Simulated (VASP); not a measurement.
Input of a VASP 6.6.1 run:

File INCAR:

```
SYSTEM = TlB
PREC = Accurate
ENCUT = 600
EDIFF = 1E-6
ISMEAR = -1
SIGMA = 0.05
LREAL = .FALSE.
LASPH = .TRUE.
NELM = 60
ALGO = Normal
ISIF = 3
LWAVE = .FALSE.
LCHARG = .FALSE.
GGA = PE
IBRION = 2
NSW = 60
EDIFFG = -0.02
PSTRESS = 50
```

File KPOINTS:

```
Automatic mesh
0
G
  8 8 8
  0 0 0
```

The input POSCAR:

```
TlB
1.0
    0.0000000000      2.9122838200      2.9122838200
    2.9122838200      0.0000000000      2.9122838200
    2.9122838200      2.9122838200      0.0000000000
Tl B
1 1
Direct
    0.7500000000      0.7500000000      0.7500000000
    0.0000000000      0.0000000000      0.0000000000
```

Potentials or basis: VASP PAW PBE potentials, release 64 (Tl_d, B).

The run is started by

```sh
$ cat potpaw_PBE.64/Tl_d/POTCAR potpaw_PBE.64/B/POTCAR > POTCAR
$ mpirun -np 1 vasp_std > vasp.out
```

**Question.** Predict the space group after relaxing (to 0.05 Å).

**Answer.** F-43m (No. 216).

**Question.** What does it give for the band gap on the k mesh?

**Answer.** None (metal or under the smearing width).

**Question.** What does it give for the relaxed volume?

**Answer.** 19.05 Å³/atom.

Final structure:
```
Tl B
1.0
     0.00000    2.67096    2.67096
     2.67096    0.00000    2.67096
     2.67096    2.67096    0.00000
Tl B
1 1
Direct
  0.75000 0.75000 0.75000
  0.00000 0.00000 0.00000
```

Caveat: the cell is relaxed towards a set pressure, so the enthalpy falls and the energy may rise; the volume moved by over 15 % at a fixed basis, so the end points are rough. Spin-orbit coupling is left out, which matters for the levels of Tl.

Time and hardware: the PBE cell relaxation behind this (2 atoms in its input) needed 50 s on one MPI rank of Intel Xeon 6975P-C (Granite Rapids). The host was shared, so the time is rough.
